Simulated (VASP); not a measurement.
The input files of a VASP run:

### KPOINTS
```
Automatic mesh
0
Gamma
2 2 2
0 0 0
```

### POSCAR
```
DyN
1
    3.8183840000     0.0000000000     0.0000000000
    0.0000000000     3.8183840000     0.0000000000
    0.0000000000     0.0000000000     4.8114820000
Dy N
2 2
Direct
  0.5000000000   0.0000000000   0.2368000000
  0.0000000000   0.5000000000   0.7632000000
  0.0000000000   0.0000000000   0.0000000000
  0.5000000000   0.5000000000   0.0000000000
```

INCAR:
```
SYSTEM = DyN
PREC = Accurate
ENCUT = 520
EDIFF = 1E-6
NELM = 25
ALGO = VeryFast
LREAL = .FALSE.
LASPH = .TRUE.
ISMEAR = 0
SIGMA = 0.05
GGA = PE
LMAXMIX = 6
LWAVE = .FALSE.
LCHARG = .FALSE.
ISIF = 2
HFSCREEN = 0.2
AEXX = 0.25
LHFCALC = .TRUE.
PRECFOCK = Fast
ISYM = 3
```

POTCAR, in this order: Dy_3 N (PBE.64 set). Program: vasp_std.

What happens when VASP runs on this input?

There is a fault: a hybrid functional was run with ALGO = VeryFast. The run did not converge; its last values are not results. Against the sound run, the energy per atom (σ→0) increases by 29.206 eV/atom; the pressure falls by 60.95 GPa; the largest force goes up by 1.317 eV/Å; the band gap, read on this coarse 2×2×2 mesh, drops by 0.55 eV.

standard output:
```
 POSCAR found type information on POSCAR DyN
 POSCAR found :  2 types and       4 ions
 Reading from existing POTCAR
 Reading from existing POTCAR
 LDA part: xc-table for (Slater+PW92), standard interpolation
 POSCAR, INCAR and KPOINTS ok, starting setup
 WAVECAR not read
 entering main loop
       N       E                     dE             d eps       ncg     rms          rms(c)
RMM:   1    -0.329237191137E+04   -0.32924E+04   -0.11526E+04   108   0.130E+03
RMM:   2    -0.345083099654E+04   -0.15846E+03   -0.26864E+03   108   0.364E+02
RMM:   3    -0.344058828123E+04    0.10243E+02   -0.46306E+02   108   0.193E+02
RMM:   4    -0.345992591514E+04   -0.19338E+02   -0.19671E+02   108   0.132E+02
RMM:   5    -0.346923043784E+04   -0.93045E+01   -0.11808E+02   108   0.994E+01
RMM:   6    -0.347470434012E+04   -0.54739E+01   -0.81902E+01   108   0.763E+01
RMM:   7    -0.347670739702E+04   -0.20031E+01   -0.53795E+01   108   0.618E+01
RMM:   8    -0.347785387163E+04   -0.11465E+01   -0.36396E+01   108   0.498E+01
RMM:   9    -0.348030596700E+04   -0.24521E+01   -0.47405E+01   359   0.418E+01
RMM:  10    -0.347811110206E+04    0.21949E+01   -0.81011E+00   371   0.128E+01
RMM:  11    -0.347749800151E+04    0.61310E+00   -0.28002E+00   382   0.107E+01
RMM:  12    -0.347741920388E+04    0.78798E-01   -0.25583E+00   386   0.995E+00    0.513E+01
RMM:  13     0.880165558509E+02    0.35654E+04   -0.13136E+02   431   0.614E+01    0.360E+01
RMM:  14     0.771780787097E+02   -0.10838E+02   -0.20938E+01   369   0.331E+01    0.190E+01
RMM:  15     0.850745868866E+02    0.78965E+01   -0.84973E+00   366   0.179E+01    0.156E+01
RMM:  16     0.810681929592E+02   -0.40064E+01   -0.34408E+00   354   0.131E+01    0.659E+00
RMM:  17     0.840540943608E+02    0.29859E+01   -0.62614E+00   361   0.135E+01    0.919E+00
RMM:  18     0.807822623931E+02   -0.32718E+01   -0.39561E+00   364   0.132E+01    0.606E+00
RMM:  19     0.841020778158E+02    0.33198E+01   -0.59881E+00   370   0.138E+01    0.745E+00
RMM:  20     0.808200217568E+02   -0.32821E+01   -0.36081E+00   365   0.127E+01    0.644E+00
RMM:  21     0.840625076430E+02    0.32425E+01   -0.60468E+00   379   0.138E+01    0.707E+00
RMM:  22     0.807772252221E+02   -0.32853E+01   -0.36780E+00   374   0.126E+01    0.666E+00
RMM:  23     0.840712604647E+02    0.32940E+01   -0.60740E+00   381   0.139E+01    0.692E+00
RMM:  24     0.807711714776E+02   -0.33001E+01   -0.36731E+00   376   0.126E+01    0.673E+00
RMM:  25     0.840726665517E+02    0.33015E+01   -0.59744E+00   385   0.139E+01

 -----------------------------------------------------------------------------
|                                                                             |
|           W    W    AA    RRRRR   N    N  II  N    N   GGGG   !!!           |
|           W    W   A  A   R    R  NN   N  II  NN   N  G    G  !!!           |
|           W    W  A    A  R    R  N N  N  II  N N  N  G       !!!           |
|           W WW W  AAAAAA  RRRRR   N  N N  II  N  N N  G  GGG   !            |
|           WW  WW  A    A  R   R   N   NN  II  N   NN  G    G                |
|           W    W  A    A  R    R  N    N  II  N    N   GGGG   !!!           |
|                                                                             |
|     The electronic self-consistency was not achieved in the given           |
|     number of steps (NELM). The forces and other quantities evaluated       |
|     might not be reliable so examine the results carefully. If you find     |
|     spurious results, we suggest increasing NELM, if you were close to      |
|     convergence or switching to a different ALGO or adjusting the           |
|     density mixing parameters otherwise.                                    |
|                                                                             |
 -----------------------------------------------------------------------------

   1 F= 0.84072667E+02 E0= 0.84072682E+02  d E =-.311915E-04
```

File OUTCAR:
```
------------------------ aborting loop EDIFF was not reached (unconverged)  ----------------------------
  FORCE on cell =-STRESS in cart. coord.  units (eV):
  Direction    XX          YY          ZZ          XY          YZ          ZX
  --------------------------------------------------------------------------------------
  Total      -15.4685179    -15.4685179    -37.3561925      0.0000000      0.0000000      0.0000000
  in kB     -353.2817633   -353.2817633   -853.1691016      0.0000000      0.0000000      0.0000000
  external PRESSURE =    -519.9108761 kB  Pullay stress =       0.0000000 kB
  volume of cell :       70.15
      direct lattice vectors                 reciprocal lattice vectors
     3.818384000  0.000000000  0.000000000     0.261890894  0.000000000  0.000000000
     0.000000000  3.818384000  0.000000000     0.000000000  0.261890894  0.000000000
     0.000000000  0.000000000  4.811482000     0.000000000  0.000000000  0.207836172
 POSITION                                       TOTAL-FORCE (eV/Angst)
 -----------------------------------------------------------------------------------
      1.90919      0.00000      1.13936         0.000000      0.000000      3.918731
      0.00000      1.90919      3.67212        -0.000000      0.000000     -3.918731
      0.00000      0.00000      0.00000         0.000000      0.000000     -0.000000
      1.90919      1.90919      0.00000         0.000000     -0.000000     -0.000000
 -----------------------------------------------------------------------------------
    total drift:                               -0.008424     -0.134762      0.585342
  FREE ENERGIE OF THE ION-ELECTRON SYSTEM (eV)
  ---------------------------------------------------
  free  energy   TOTEN  =        84.0726665517 eV

  energy  without entropy=       84.0726977432  energy(sigma->0) =       84.07268215

  exchange ACFDT corr.  =        -0.03568193  see jH, gK, PRB 81, 115126
```
(Selected blocks of OUTCAR.)

To mend it, set ALGO = Normal and raise NELM to 100: the mended run needs 34 electronic steps, more than the 25 allowed here.

The mended run (HSE06 screened hybrid, plane waves, VASP's PBE PAW potentials (set 64)) converges, and its OSZICAR ends with
```
   1 F= -.32752317E+02 E0= -.32752317E+02  d E =-.184533E-13
```

The structure was generated: DyN was put into the litharge type (P4/nmm), which need not be its known phase. The cell was not relaxed at this level. The 4f electrons are frozen in the core of the lanthanide potential, so 4f levels, which can set the real gap, and their magnetism are missing.
